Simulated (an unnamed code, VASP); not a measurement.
# Cross-check of GaN between VASP and the unnamed code, part 2 of 2

One calculation is typed for both programs; each brings its own data sets. How far apart do they land? The cell is taken from a series of runs on this material, whose earlier steps may have relaxed, scaled, displaced or heated it; both programs get it as it stands.

VASP 6.6.1 and the unnamed code.

So far: The structure; VASP: relaxation of cell and atoms, r2SCAN, pair 1; the unnamed code: relaxation of cell and atoms, r2SCAN, pair 1; Side by side.

### 5. VASP: relaxation of cell and atoms, r2SCAN, pair 2

Level of this step: r2SCAN; plane waves and PAW (Ga_d, N) (VASP).

The relaxed volume is the usual yardstick between codes: in a stiff, nearly cubic crystal its relative difference is about their pressure difference at one cell divided by the bulk modulus. This pair takes another cell of the material, with 4 atoms against 2 for the pair before.

INCAR reads:

```
SYSTEM = GaN
PREC = Accurate
ENCUT = 660
EDIFF = 1E-07
NELM = 120
ISMEAR = -1
SIGMA = 0.02
LREAL = .FALSE.
ALGO = Normal
METAGGA = R2SCAN
LASPH = .TRUE.
NBANDS = 24
LORBIT = 11
LWAVE = .FALSE.
LCHARG = .FALSE.
ISIF = 3
IBRION = 2
NSW = 80
EDIFFG = -0.005
GGA_COMPAT = .FALSE.
NELMIN = 4
EFERMI = MIDGAP
LMIXTAU = .TRUE.
KPAR = 2
```

POSCAR reads:

```
GaN
1.0
    3.1900000000      0.0000000000      0.0000000000
   -1.5950000000      2.7626210400      0.0000000000
    0.0000000000      0.0000000000      5.2000000000
Ga N
2 2
Direct
    0.3333333300      0.6666666700      0.0000000000
    0.6666666700      0.3333333300      0.5000000000
    0.3333333300      0.6666666700      0.3750000000
    0.6666666700      0.3333333300      0.8750000000
```

KPOINTS reads:

```
Automatic mesh
0
Gamma
11 11 6
0 0 0
```

Potentials, in the order of the species: Ga_d and N (PBE family, release 64).

Run with:

```sh
> mpirun -np 2 vasp_std
```

Numbers of over 12 decimals in the logs are rounded to 6 here.

What it wrote:

```text
[banner, memory and clock lines left out]
running    2 mpi-ranks, on    1 nodes
[...]
[... a notice as in an earlier step ...]

 LDA part: xc-table for (None), standard interpolation
 POSCAR, INCAR and KPOINTS ok, starting setup
[...]
entering main loop
       N       E                     dE             d eps       ncg     rms          rms(c)
DAV:   1     0.277954677442E+03    0.27795E+03   -0.21293E+04  3312   0.330E+03
DAV:   2    -0.153891665887E+02   -0.29334E+03   -0.28072E+03  3320   0.581E+02
DAV:   3    -0.524088017634E+02   -0.37020E+02   -0.36617E+02  3752   0.162E+02
DAV:   4    -0.536268699347E+02   -0.12181E+01   -0.12158E+01  3800   0.333E+01
[...]
DAV:  22    -0.438222663830E+02    0.16459E-06   -0.11533E-06  3736   0.143E-02    0.360E-03
DAV:  23    -0.438222666179E+02   -0.23492E-06   -0.48957E-07  3504   0.657E-03    0.711E-04
DAV:  24    -0.438222666755E+02   -0.57549E-07   -0.69213E-08  1992   0.266E-03
   1 F= -.43822267E+02 E0= -.43822267E+02  d E =-.438223E+02
[... from here on, the cycles between the ionic steps are left out ...]
   2 F= -.43822755E+02 E0= -.43822755E+02  d E =-.488325E-03
   3 F= -.43823086E+02 E0= -.43823086E+02  d E =-.819088E-03
   4 F= -.43823086E+02 E0= -.43823086E+02  d E =-.818953E-03
   5 F= -.43823217E+02 E0= -.43823217E+02  d E =-.130888E-03
   6 F= -.43823223E+02 E0= -.43823223E+02  d E =-.137462E-03
[...]
reached required accuracy - stopping structural energy minimisation
```

OUTCAR, selected parts (step 5):

```text
  Total       -0.0189523     -0.0189523      0.0110861      0.0000000      0.0000000     -0.0000000
  in kB       -0.6637967     -0.6637967      0.3882880      0.0000000      0.0000000     -0.0000000
  external PRESSURE =      -0.3131018 kB  Pullay stress =       0.0000000 kB

 POSITION                                       TOTAL-FORCE (eV/Angst)
 -----------------------------------------------------------------------------------
     -0.00000      1.84140      5.18791         0.000000     -0.000000      0.002522
      1.59470      0.92070      2.59158        -0.000000     -0.000000      0.002522
     -0.00000      1.84140      1.95201         0.000000      0.000000     -0.002522
      1.59470      0.92070      4.54834         0.000000     -0.000000     -0.002522
 -----------------------------------------------------------------------------------
    total drift:                               -0.000010      0.000007     -0.003450

  FREE ENERGIE OF THE ION-ELECTRON SYSTEM (eV)
  ---------------------------------------------------
  free  energy   TOTEN  =       -43.8232230905 eV

  energy  without entropy=      -43.8232230905  energy(sigma->0) =      -43.82322309

[... 1 part as in an earlier step ...]

[... 3 further parts left out ...]
[key lines of the parts left out:]
E-fermi :   6.1916
```

The run keeps the 12 symmetry operations of its start, so it cannot find a distortion of lower symmetry.

### 6. The unnamed code: relaxation of cell and atoms, r2SCAN, pair 2

The same cell, functional, mesh and smearing now go to the unnamed code.

The cell is taken from a series of runs on this material, whose earlier steps may have relaxed, scaled, displaced or heated it; both programs get it as it stands.

input.yaml reads:

```yaml
crystal:
  lattice:
    - [3.19, 0.0, 0.0]
    - [-1.595, 2.76262104, 0.0]
    - [0.0, 0.0, 5.2]
  atoms:
    - { symbol: Ga, position: [0.33333333, 0.66666667, 0.0] }
    - { symbol: Ga, position: [0.66666667, 0.33333333, 0.5] }
    - { symbol: "N", position: [0.33333333, 0.66666667, 0.375] }
    - { symbol: "N", position: [0.66666667, 0.33333333, 0.875] }
kpoints:
  mp_grid: { grid: [11, 11, 6] }
scf:
  occupations: { method: fermi_dirac, width: 0.02 }
hamiltonian:
  xc: r2scan
  pseudopotentials: { kind: paw, paw: { folder: soft_1 } }
basis:
  ecutwfc: 600
output:
  forces: true
  stress: true
relax:
  f_tol: 0.005
  max_steps: 70
  cell: { stress_tol: 0.02, p_target: 0 }
```

Run with:

```sh
> dft run input.yaml --threads 4 --pin off --max-ram 10240MiB --backend cpu --events-out ev --progress --plain --runs-dir out
```

What it wrote:

```text
[...]
Crystal: 4 atoms, lattice volume = 45.826 Å³
Basis set: ecut = 600 eV, 1521 PW (Γ), exchange–correlation on 108×108×180 points (64 copies of the dense FFT grid, shifted against one another)
Bands: 22, of which v1, the nominal top of the filled ones, is band 18 counted from 1 (17 counted from 0)
Symmetry: 12 space group operations
[...]
--- Relaxed structure (5 steps of the walk, 5 accepted, 1 SCFs on fresh bases) ---
[...]
cell:  # Å, volume = 45.4875 Å³
    - [3.183145, 0, 0.0]
    - [-1.591573, 2.756685, 0]
    - [0, 0, 5.183799]
  atoms:
    - { symbol: Ga, position: [0.333333, 0.666667, -0.000885662] }
    - { symbol: Ga, position: [0.666667, 0.333333, 0.499114] }
    - { symbol: N, position: [0.333333, 0.666667, 0.375886] }
    - { symbol: N, position: [0.666667, 0.333333, 0.875886] }
[key lines of the parts left out:]
SCF converged after 6 iterations
Free energy (F): -8352.785833 eV
Fermi energy:    10.655581 eV
P = ⅓ Tr σ = 0.0018 GPa (0.018 kbar)
```

Together with a second run for the bands and any earlier pass of the relaxation (not shown), it took 34 s on 4 threads of Arm Neoverse V1, shared host.

### 7. Comparison

The two programs side by side:

```csv
quantity,unnamed code,VASP,difference
volume (Å³),45.49,45.74,-0.56 %
"edge a after relaxation, in the typed setting (Å)",3.183,3.189,-0.20 %
"edge c after relaxation, in the typed setting (Å)",5.184,5.193,-0.17 %
```

### 8. Results

```json
{
 "difference in volume (relaxation of cell and atoms, r2SCAN, pair 1)": "-0.56 %",
 "difference in volume (relaxation of cell and atoms, r2SCAN, pair 2)": "-0.56 %"
}
```

In words: The difference in volume is -0.56 % (relaxation of cell and atoms, r2SCAN, pair 2), within the 1.2 % picked in this series as the mark of a large difference, as far as the stopping tolerances let one tell. How closely two codes agree says nothing of how well the functional describes the real material.

[Lines on the potential files, build, host, timing and source positions are cut from VASP's logs without a mark.]

[Logs are printed without paths, hosts, clocks, repeated set-up lines and the standing remarks that a program may print on its own settings, such as how far it seeks lower states.]

[Hosts, paths, dates, database ids (printed as entryN), source tags and the programs' standing remarks are cut or masked in the printed files.]

[VASP runs that did not converge can be left out without a line of their own.]
